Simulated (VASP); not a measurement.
Given:

```
K2S
1.0
    0.00000     3.72973     3.72973
    3.72973     0.00000     3.72973
    3.72973     3.72973     0.00000
K S
2 1
Direct
  0.25000   0.25000   0.25000
  0.75000   0.75000   0.75000
  0.00000   0.00000   0.00000
```

The numbers are results of PBE GGA, VASP's PBE PAW potentials (set 64) (plane waves; VASP), not measurements. Run with 480 eV cut-off, 6×6×6 Γ-centred mesh, Gaussian smearing of 0.050 eV, potentials K_sv S.

Stress in GPa, positive for a compressed cell; the cube axes lie along x, y and z, and the ions stay on their sites.

| strain | σxx | σyy | σzz |
|---|---|---|---|
| none | 0.05 | 0.05 | 0.05 |
| εxx = +1.5 %, εyy = +1.5 %, εzz = +1.5 % | -0.70 | -0.70 | -0.70 |
| εxx = -0.5 % | 0.23 | 0.11 | 0.11 |
| εxx = +2.0 %, εyy = +2.0 %, εzz = +2.0 % | -0.92 | -0.92 | -0.92 |
| εxx = -1.5 %, εzz = -1.5 % | 0.77 | 0.41 | 0.77 |
| εzz = +0.5 % | 0.00 | 0.00 | -0.12 |

Q: Fit C11 and C12 to these rows, and predict the stress for εxx = +4.0 %, εyy = +4.0 %, εzz = +4.0 %.

A: Least squares on Δσ_i = −C11 ε_i − C12 (ε_j + ε_k) over all components shown gives C11 = 33 GPa and C12 = 9 GPa, and so σxx, σyy, σzz = -1.97, -1.97, -1.97 GPa. The run gave -1.64, -1.64, -1.64 GPa; the difference holds the non-linear terms and numerical noise.

Left out are shears, moved atoms, failed runs and, from the fit, strains over 2.5 %.

The compound is K2S in the antifluorite structure.
